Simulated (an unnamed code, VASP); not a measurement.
# Cross-check of Zr52Cu9 (liquid Cu15Zr85 at 1900 K) between VASP and the unnamed code, part 2 of 2

One calculation is typed for both programs; each brings its own data sets. How far apart do they land? The cell is taken from a series of runs on this material, whose earlier steps may have relaxed, scaled, displaced or heated it; both programs get it as it stands.

VASP 6.6.1 and the unnamed code.

So far: The structure; VASP: single point, PBE.

## 3. The unnamed code: single point, PBE

Level of this step: the unnamed code beside VASP: Kohn-Sham DFT, plane waves, PBE (unnamed code).

The unnamed code runs on its default PAW (the set named soft_2) files.

The same cell, functional, mesh and smearing now go to the unnamed code, which takes its cutoff from its data sets.

The input, input.yaml:

```yaml
crystal:
  lattice:
    - [11.1585, 0.0, 0.0]
    - [0.0, 11.1585, 0.0]
    - [0.0, 0.0, 11.1585]
  atoms:
    - { symbol: Cu, position: [0.15212, 0.87732, 0.39588] }
    - { symbol: Cu, position: [0.36849, 0.46442, 0.45857] }
    - { symbol: Cu, position: [0.52034, 0.25504, 0.66621] }
    - { symbol: Cu, position: [0.57374, 0.56098, 0.35919] }
    - { symbol: Cu, position: [0.12674, 0.9672, 0.15135] }
    - { symbol: Cu, position: [0.75913, 0.35598, 0.57559] }
    - { symbol: Cu, position: [0.71931, 0.75314, 0.98418] }
    - { symbol: Cu, position: [0.17445, 0.54758, 0.20865] }
    - { symbol: Cu, position: [0.80458, 0.0095, 0.01139] }
    - { symbol: Zr, position: [0.73695, 0.4107, 0.84018] }
    - { symbol: Zr, position: [0.35905, 0.94038, 0.27653] }
    - { symbol: Zr, position: [0.27333, 0.55798, 0.92831] }
    - { symbol: Zr, position: [0.82839, 0.5764, 0.48496] }
    - { symbol: Zr, position: [0.31637, 0.19903, 0.60838] }
    - { symbol: Zr, position: [0.98808, 0.70492, 0.29389] }
    - { symbol: Zr, position: [0.56509, 0.77889, 0.44976] }
    - { symbol: Zr, position: [0.60609, 0.07716, 0.52506] }
    - { symbol: Zr, position: [0.05778, 0.38394, 0.02693] }
    - { symbol: Zr, position: [0.10077, 0.58561, 0.55692] }
    - { symbol: Zr, position: [0.90153, 0.59179, 0.97514] }
    - { symbol: Zr, position: [0.83297, 0.6475, 0.73788] }
    - { symbol: Zr, position: [0.5431, 0.28236, 0.38222] }
    - { symbol: Zr, position: [0.11858, 0.39492, 0.35313] }
    - { symbol: Zr, position: [0.36374, 0.04818, 0.80169] }
    - { symbol: Zr, position: [0.88544, 0.23708, 0.10055] }
    - { symbol: Zr, position: [0.81192, 0.227, 0.38359] }
    - { symbol: Zr, position: [0.6272, 0.85815, 0.71092] }
    - { symbol: Zr, position: [0.03933, 0.4729, 0.76866] }
    - { symbol: Zr, position: [0.03486, 0.31834, 0.60139] }
    - { symbol: Zr, position: [0.56766, 0.53434, 0.62805] }
    - { symbol: Zr, position: [0.10055, 0.02027, 0.92456] }
    - { symbol: Zr, position: [0.88682, 0.19346, 0.86926] }
    - { symbol: Zr, position: [0.20764, 0.7397, 0.12986] }
    - { symbol: Zr, position: [0.70683, 0.72732, 0.23891] }
    - { symbol: Zr, position: [0.03367, 0.10013, 0.4489] }
    - { symbol: Zr, position: [0.41502, 0.3232, 0.94404] }
    - { symbol: Zr, position: [0.95999, 0.81995, 0.04604] }
    - { symbol: Zr, position: [0.56093, 0.6224, 0.88161] }
    - { symbol: Zr, position: [0.62675, 0.94173, 0.28307] }
    - { symbol: Zr, position: [0.3359, 0.20199, 0.36271] }
    - { symbol: Zr, position: [0.18713, 0.25488, 0.8473] }
    - { symbol: Zr, position: [0.88819, 0.47901, 0.23399] }
    - { symbol: Zr, position: [0.28672, 0.83094, 0.92608] }
    - { symbol: Zr, position: [0.08195, 0.98825, 0.68659] }
    - { symbol: Zr, position: [0.3174, 0.44195, 0.70331] }
    - { symbol: Zr, position: [0.39054, 0.9301, 0.57847] }
    - { symbol: Zr, position: [0.84134, 0.10128, 0.63473] }
    - { symbol: Zr, position: [0.62818, 0.12494, 0.86003] }
    - { symbol: Zr, position: [0.55354, 0.90812, 0.99899] }
    - { symbol: Zr, position: [0.59579, 0.17211, 0.12915] }
    - { symbol: Zr, position: [0.8973, 0.96143, 0.25116] }
    - { symbol: Zr, position: [0.3123, 0.69167, 0.40239] }
    - { symbol: Zr, position: [0.8997, 0.82543, 0.523] }
    - { symbol: Zr, position: [0.11181, 0.17692, 0.20276] }
    - { symbol: Zr, position: [0.44415, 0.67667, 0.15967] }
    - { symbol: Zr, position: [0.09764, 0.74271, 0.80814] }
    - { symbol: Zr, position: [0.36388, 0.71281, 0.6967] }
    - { symbol: Zr, position: [0.64031, 0.472, 0.10227] }
    - { symbol: Zr, position: [0.37705, 0.39329, 0.1939] }
    - { symbol: Zr, position: [0.86447, 0.91759, 0.81304] }
    - { symbol: Zr, position: [0.348, 0.10823, 0.08014] }
kpoints:
  mp_grid: { grid: [1, 1, 1] }
hamiltonian:
  xc: pbe
scf:
  occupations: { method: fermi_dirac, width: 0.05 }
output:
  forces: true
  eigenvalues: true
  populations: true
  stress: true
```

The run is started by

```sh
dft run input.yaml --threads 8 --pin off --max-ram 15872MiB --backend cpu --events-out ev --progress --plain --runs-dir out
```

Numbers of over 12 decimals in the logs are rounded to 6 here.

What it wrote:

```text
Engine: dft, aarch64-unknown-linux-gnu
Pseudopotentials: kind: paw
Pseudopotential: Cu, paw, valence charge 19, recommended cutoff 420 eV (normal), Cu.paw
Pseudopotential: Zr, paw, valence charge 12, recommended cutoff 420 eV (normal), Zr.paw
Functional definition: PBE
  parameter kappa = 0.804
  parameter beta = 0.066725
  exchange = pbe_x(kappa = kappa, mu = beta*pi^2/3)
  correlation = pbe_c(beta = beta)
Crystal: 61 atoms, lattice volume = 1389.369 Å³
Basis set: ecut = 420 eV, 27201 PW (Γ), exchange–correlation on 150×150×150 points (8 copies of the dense FFT grid, shifted against one another)
Bands: 477, of which v1, the nominal top of the filled ones, is band 398 counted from 1 (397 counted from 0)
Symmetry: 1 space group operations
Space group: P1 (ITA 1), of the structure as read, at distance tolerance 1.1e-4 Å
k-points: 1
Non-local potential: Cu, projectors of the file, l = 0: 3, l = 1: 2, l = 2: 3, l = 3: 1
Non-local potential: Zr, projectors of the file, l = 0: 3, l = 1: 2, l = 2: 2, l = 3: 2
PAW form: soft (Blöchl's): semilocal exchange-correlation on the pseudo side does not see the compensation charge
PAW one-centre angular grid: Cu, 590 points (default); XC on 64 Gauss nodes
PAW one-centre angular grid: Zr, 590 points (default); XC on 64 Gauss nodes
Initial density: superposition of atomic densities (neutral atoms: chi_scale 0, normalization atom), corrected by the library's trained network
Initial wavefunctions: pseudopotential atomic-orbital guess
Functional: x = pbe(κ = 0.804, μ = 0.219515), c = pbe(β = 0.066725)
SCF iter   1: F=—  HF=-277165.036368 eV  |F-HF|=—  |Δ(HF+E_count)|=         —  Δρ=7.34e-3  dr2=3.23e0  ethr=1.77e-3  ⟨swp⟩=7.0  Hψ=1657  notcnv=0  defer=8
preconditioner: auto → Kerker (q_TF=auto, 2.486 Å⁻¹)  [metal: Δε(μ)=0.022 eV  Ē_g=3.155 eV  σ=0.050 eV  W_gap=0.11  n_scr=364 (ndim 8)  ℏωp=17.5 eV  f_vac=0.000  D(μ)=85.35/eV (n_scr^D=894)]
SCF iter   2: F=—  HF=-277165.072952 eV  |F-HF|=—  |Δ(HF+E_count)|=   3.66e-2  Δρ=3.85e-3  dr2=5.36e-1  ethr=4.06e-4  ⟨swp⟩=1.0  Hψ=549  notcnv=0  defer=9
SCF iter   3: F=—  HF=-277165.040702 eV  |F-HF|=—  |Δ(HF+E_count)|=   3.22e-2  Δρ=1.84e-3  dr2=4.89e-2  ethr=6.74e-5  ⟨swp⟩=2.0  Hψ=601  notcnv=0  defer=9
SCF iter   4: F=—  HF=-277165.036446 eV  |F-HF|=—  |Δ(HF+E_count)|=   4.26e-3  Δρ=1.13e-3  dr2=1.71e-2  ethr=6.15e-6  ⟨swp⟩=2.0  Hψ=856  notcnv=0  defer=9
SCF iter   5: F=—  HF=-277165.034259 eV  |F-HF|=—  |Δ(HF+E_count)|=   2.19e-3  Δρ=3.39e-4  dr2=2.02e-3  ethr=2.15e-6  ⟨swp⟩=2.0  Hψ=780  notcnv=0  defer=9
SCF iter   6: F=—  HF=-277165.033992 eV  |F-HF|=—  |Δ(HF+E_count)|=   2.67e-4  Δρ=8.83e-5  dr2=1.47e-4  ethr=2.54e-7  ⟨swp⟩=2.0  Hψ=861  notcnv=0  defer=9
SCF iter   7: F=—  HF=-277165.033912 eV  |F-HF|=—  |Δ(HF+E_count)|=   7.94e-5  Δρ=1.01e-4  dr2=1.00e-4  ethr=1.84e-8  ⟨swp⟩=2.0  Hψ=863  notcnv=0  defer=9
SCF iter   8: F=—  HF=-277165.033884 eV  |F-HF|=—  |Δ(HF+E_count)|=   2.78e-5  Δρ=1.26e-5  dr2=3.42e-6  ethr=1.26e-8  ⟨swp⟩=2.0  Hψ=783  notcnv=0  defer=9
SCF iter   9: F=—  HF=-277165.030385 eV  |F-HF|=—  |Δ(HF+E_count)|=   3.50e-3  Δρ=6.13e-6  dr2=4.61e-7  ethr=4.30e-10  ⟨swp⟩=2.0  Hψ=876  notcnv=0  defer=15
SCF iter  10: F=—  HF=-277165.030385 eV  |F-HF|=—  |Δ(HF+E_count)|=   1.89e-8  Δρ=4.08e-6  dr2=1.90e-7  ethr=1.26e-11  ⟨swp⟩=12.0  Hψ=1536  notcnv=0
SCF iter  11: F=-277165.030385 eV  HF=-277165.030385 eV  |F-HF|=2.21e-8  |Δ(HF+E_count)|=   2.80e-8  Δρ=1.46e-6  dr2=3.16e-8  ethr=1.26e-11  ⟨swp⟩=3.0  Hψ=1279  notcnv=0
SCF 1 converged in 11 iterations: F = -277165.030385 eV  dr2 = 3.16e-8
  greatest PAW one-centre occupation: 1.000 electrons in one spin orbital (limit 2), on the Cu atom at site 5 (counted from 0), in its partial waves of l = 0
SCF converged after 11 iterations
Free energy (F): -277165.030385 eV
Harris-Foulkes:  -277165.030385 eV  (|F-HF|=2.21e-8)
Internal energy: -277164.306302 eV  (E = F + TS)
E sigma→0 (E₀):  -277164.668343 eV
Entropy (-TS):   -0.724083 eV (-11.870 meV/atom)
Fermi energy:    13.117102 eV
--- Per-component energies (eV) ---
  E_band       = -9388.399044
  E_kinetic    = 20005.670061
  E_local      = -88556.558405  (includes V_loc(G=0)·N_el)
  E_nonlocal   = 7695.559430
  E_hartree    = 35316.985624
  E_xc         = -9191.416537
  E_vxc        = -10941.514202  (∫ρ·V_xc dr)
  E_paw        = -168567.200737  (= ΣΔE_a)
  E_vpaw       = -8225.505915  (= ΣTr[D̂ρ^β])
  E_aug_tail   = 0.003811  (compensation charges beyond the density's cutoff)
  E_ewald      = -73867.349549
  E_smearing   = -0.724083  (= −TS)
  E_closure    = 0.000000  (closes the sum)
  Σ components = -277165.030385   (vs F -277165.030385, Δ=0.00e0)
--- Forces (eV/Å), atoms counted from 1 ---
  atom   1  Cu    -0.62113132     0.14075147     0.04483747
  atom   2  Cu    -0.13154265    -0.60051826     0.09686764
  atom   3  Cu     1.28204177     1.06890017     0.60819572
[...]
atom  20  Zr     0.23756259    -0.49236685     0.57805809
  atom  21  Zr    -0.98412967     0.52357716    -0.58309003
  atom  22  Zr     2.11703954     1.38659777     0.51440527
  atom  23  Zr    -0.12269370    -0.75891115     1.47076765
  atom  24  Zr     0.66084688    -0.07479300     1.14438012
  atom  25  Zr    -2.28943763    -0.43770819     1.89759977
  atom  26  Zr     0.26651125     0.07799251    -1.36694622
  atom  27  Zr    -0.29187030     0.07008399    -0.04095754
  atom  28  Zr    -0.91150330     0.16100940     1.68589985
  atom  29  Zr    -0.83839208    -0.58279038    -1.11609988
  atom  30  Zr     0.59926155     0.10078365    -1.00021288
  atom  31  Zr    -0.99155249     0.73924660     1.85679253
  atom  32  Zr     1.14994915     0.50399906    -1.87908594
  atom  33  Zr    -0.97565009     0.68401320     0.51045709
  atom  34  Zr     2.16778848    -1.22537074    -1.09205392
  atom  35  Zr     1.64476623    -0.48699972    -0.15923086
  atom  36  Zr     1.88960252     0.57301765    -0.85756765
  atom  37  Zr    -0.28577503    -0.03076594     0.15736126
  atom  38  Zr    -0.51086701    -0.50944027    -0.06457722
  atom  39  Zr    -0.33755302     2.24007397    -1.12300437
  atom  40  Zr    -1.96200240    -1.01261746    -0.76163550
[...]
atom  54  Zr     1.00631786     1.03606525     0.32708376
  atom  55  Zr     1.03856614     0.00955223     0.02783916
  atom  56  Zr    -1.12666610    -1.04424975    -0.13085837
  atom  57  Zr     0.19434663    -1.12722519    -0.08177326
  atom  58  Zr    -0.12289310    -0.54189821     0.15340152
  atom  59  Zr    -0.49291515     0.32135737    -0.04553349
  atom  60  Zr    -0.85970940    -1.31900034    -0.17824246
  atom  61  Zr    -0.24309678    -0.03859842    -1.05997081
  max |Σ_I F_I| component: 2.54e-5 eV/Å
--- Stress (GPa, compression-positive) ---
       -1.830436      -0.229185      -0.155949
       -0.229185       0.377205      -0.457394
       -0.155949      -0.457394       0.314387
  P = ⅓ Tr σ = -0.3796 GPa (-3.796 kbar)
--- Band table (eV) ---
  k-point 0: bands = [... 394 lower, 13.0410, 13.0587, 13.1107, 13.1179, 13.1256, 13.1657, 13.1853, 13.2152, ... 75 higher]
--- Löwdin populations: 61 sites ---
  site symbol       q [e]
     0     Cu     18.6386
     1     Cu     18.6513
     2     Cu     18.6294
     3     Cu     18.6427
     4     Cu     18.5315
     5     Cu     18.6734
     6     Cu     18.5834
     7     Cu     18.5887
     8     Cu     18.5633
     9     Zr     11.9035
    10     Zr     11.9109
    11     Zr     11.8886
    12     Zr     11.9662
    13     Zr     12.0405
    14     Zr     12.0306
    15     Zr     11.9920
    16     Zr     11.9674
    17     Zr     12.0066
    18     Zr     11.9130
    19     Zr     12.0031
    20     Zr     11.9517
    21     Zr     12.0521
    22     Zr     11.9367
    23     Zr     11.9226
[...]
53     Zr     12.0429
    54     Zr     11.9267
    55     Zr     11.9085
    56     Zr     11.9722
    57     Zr     11.8567
    58     Zr     11.9105
    59     Zr     12.0171
    60     Zr     11.9351
  spilling = 0.006119 (of n_electrons = 795.000000)
```

It took 17 s on 8 threads of Arm Neoverse V2, shared host; peak memory 2.1 GiB.

The run ends at a pressure of -0.38 GPa, with forces up to 3.0 eV/Å.

## 4. Comparison

Known differences besides the potentials themselves: the data sets hold 795 valence electrons in the unnamed code (on its default PAW (the set named soft_2) files) and 723 in VASP; the cutoff is 420 eV in the unnamed code and 600 eV in VASP (PREC = Accurate, projectors in real space). Total energies have different zeros and are not compared.

Compared:

```csv
quantity,unnamed code,VASP,difference
pressure (GPa),-0.38,-0.29,-0.09
```

Forces on 8 of the 61 atoms, those with the largest forces and the largest differences (eV/Å; atoms numbered as in POSCAR):

```csv
atom,"unnamed code x, y, z","VASP x, y, z"
Zr22,"2.117, 1.387, 0.514","2.156, 1.398, 0.509"
Zr25,"-2.289, -0.438, 1.898","-2.299, -0.435, 1.922"
Zr28,"-0.911, 0.161, 1.686","-0.914, 0.182, 1.718"
Zr32,"1.150, 0.504, -1.879","1.150, 0.514, -1.900"
Zr34,"2.168, -1.225, -1.092","2.182, -1.241, -1.092"
Zr39,"-0.338, 2.240, -1.123","-0.343, 2.274, -1.128"
Zr40,"-1.962, -1.013, -0.762","-2.004, -1.036, -0.774"
Zr44,"1.444, 0.401, -1.798","1.447, 0.402, -1.808"
```

The forces differ by 11 meV/Å r.m.s., which is 1.3 % of the r.m.s. force of 0.857 eV/Å (both taken over all components).

## 5. Outcome

```json
{
  "r.m.s. force difference (single point, PBE)": "1.3 % of the r.m.s. force"
}
```

What this shows: The r.m.s. force difference is 1.3 % of the r.m.s. force (single point, PBE), within the 3 % picked in this series as the mark of a large difference. The data sets hold unlike numbers of valence electrons (795 in the unnamed code and 723 in VASP), so part of the differences may come from the potentials. How closely two codes agree says nothing of how well the functional describes the real material.

[Lines on the potential files, build, host, timing and source positions are cut from VASP's logs without a mark.]

[Logs are printed without paths, hosts, clocks, repeated set-up lines and the standing remarks that a program may print on its own settings, such as how far it seeks lower states.]

[Hosts, paths, dates, database ids (printed as entryN), source tags and the programs' standing remarks are cut or masked in the printed files.]

[VASP runs that did not converge can be left out without a line of their own.]
